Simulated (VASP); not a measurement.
VASP runs on CdSe (wurtzite) share one base input (PBE GGA, plane waves, VASP's PBE PAW potentials (set 64)) and change the settings named in each case.

KPOINTS:
```
Automatic
0
Gamma
  5 5 3
0 0 0
```

POSCAR:
```
CdSe
1.0
  2.1930000000  -3.7983870000   0.0000000000
  2.1930000000   3.7983870000   0.0000000000
  0.0000000000   0.0000000000   7.1502000000
Cd Se
2 2
direct
  0.6666670000   0.3333330000   0.5000000000
  0.3333330000   0.6666670000   0.0000000000
  0.6666670000   0.3333330000   0.8760000000
  0.3333330000   0.6666670000   0.3760000000
```

### INCAR
```
SYSTEM=CdSe
PREC=Accurate; ENCUT=400; LREAL=.FALSE.
LASPH=.TRUE.
EDIFF=1E-6; NELM=100; ALGO=Normal
LMAXMIX=4
ISMEAR=0; SIGMA=0.05
GGA=PE
ISIF=2
LWAVE=.FALSE.; LCHARG=.FALSE.
```

POTCAR, in this order: Cd Se (PBE.64 set). Program: vasp_std.

```json
[
 {"change": "base run", "pressure (GPa)": "-0.14", "electronic steps": "14"},
 {"change": "EDIFF = 1E-2", "pressure (GPa)": "-2.02", "electronic steps": "8"},
 {"change": "EDIFF = 1E-3", "pressure (GPa)": "0.25", "electronic steps": "9"},
 {"change": "EDIFF = 1E-4", "pressure (GPa)": "-0.11", "electronic steps": "12"},
 {"change": "EDIFF = 1E-5", "pressure (GPa)": "-0.14", "electronic steps": "13"},
 {"change": "EDIFF = 1E-8", "pressure (GPa)": "-0.14", "electronic steps": "16"}
]
```

At EDIFF = 1E-2 and 1E-3 the electronic loop stops too early for the pressure: these two values are artefacts of incomplete self-consistency, off by more than the converged pressure itself. From 1E-5 on, the pressure no longer changes at the digits shown.

Left out are runs that ran out of time, are held back, or changed the cell or the kind of run, fixed moments of cells without a moment, rows past the twelfth, gaps on odd meshes, pressures of charged cells and columns that move by less than the noise.

The compound is CdSe in the wurtzite structure. The cell was not relaxed at this level.
